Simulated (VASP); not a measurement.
Level of theory: PBE GGA, VASP's PBE PAW potentials (set 64) (plane waves; VASP). For the first row: Run with 520 eV cut-off, 16×16×14 Γ-centred mesh, tetrahedra with Blöchl corrections, potentials W_sv C.

```
system        energy (eV/atom)
------------  ----------------
WC (wc)               -11.2247
W (bcc)               -12.9564
C (graphite)           -9.2262
```

The references are the elements' solids at the same level; no temperature or zero-point terms are added.     Without a dispersion term in the relaxation, distances and binding between the weakly bound layers, chains or molecules are unreliable, and so is what depends on them. Spin-orbit coupling is left out.

**Question.** From the energies in the table, what is the formation energy per atom of WC?

**Answer.** The references average (1×(-12.9564) + 1×(-9.2262))/2 = -11.0913 eV, so the formation energy is -11.2247 − (-11.0913) = -0.133 eV/atom.
